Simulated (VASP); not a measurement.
Level of theory: PBE GGA, VASP's PBE PAW potentials (set 64) (plane waves; VASP).

Input for VASP

POSCAR:
```
Sb
1
    3.6305657163    -2.1058553343    -0.0783406580
    3.6305657163     2.1058553343    -0.0783406580
    2.4838028060    -0.0000000000     3.3841516755
Sb
2
Direct
  0.2495473172   0.2495473172   0.2495473191
  0.7504526828   0.7504526828   0.7504526809
```

**INCAR**
```
SYSTEM = Sb
PREC = Accurate
ENCUT = 500
EDIFF = 1E-6
NELM = 100
ALGO = Normal
LREAL = .FALSE.
LASPH = .TRUE.
ISMEAR = 1
SIGMA = 0.1
GGA = PE
LMAXMIX = 4
LWAVE = .FALSE.
LCHARG = .FALSE.
IBRION = 2
ISIF = 3
NSW = 40
EDIFFG = -0.02
PSTRESS = 200
```

### KPOINTS
```
Automatic mesh
0
Gamma
  11 11 11
0 0 0
```

POTCAR, in this order: Sb (PBE.64 set). Program: vasp_std.

Energy and stress use the plane-wave basis of the starting cell. Unless said otherwise, spin-orbit coupling is left out, though it shifts the bands of the heavy elements here.

What does the run give for the energy per atom (σ→0), volume per atom, band gap (on the k-mesh)?

The energy per atom (σ→0) comes out as -366.2 kJ/mol-atom and the band gap (on the k-mesh) is none (metal, semimetal or under 0.01 eV). The volume per atom is 24.16 Å³/atom.

File OSZICAR (F and E0 are for the whole cell and include the pressure-volume term, which the energy above leaves out):
```
...
DAV:   3    -0.759122639507E+01   -0.43316E-06   -0.48406E-07  2343   0.710E-03
   8 F= -.15594349E+01 E0= -.15592958E+01  d E =-.738113E-04
       N       E                     dE             d eps       ncg     rms          rms(c)
DAV:   1    -0.759018450861E+01    0.10415E-02   -0.11982E-02  3091   0.654E-01    0.365E-02
DAV:   2    -0.759021915823E+01   -0.34650E-04   -0.31343E-04  2838   0.147E-01    0.219E-02
DAV:   3    -0.759022286324E+01   -0.37050E-05   -0.48114E-06  3366   0.216E-02    0.395E-03
DAV:   4    -0.759022308567E+01   -0.22243E-06   -0.16857E-07  1532   0.390E-03
   9 F= -.15596291E+01 E0= -.15595853E+01  d E =-.267966E-03
```

The compound is Sb in the a7 structure. This run relaxes it under an external pressure of 20 GPa, where real antimony has already left a7 for a host-guest structure, so the result is for a phase that isn't the stable one. The relaxed cell is close to simple cubic. Symmetry was kept, so distortions that lower it aren't found.
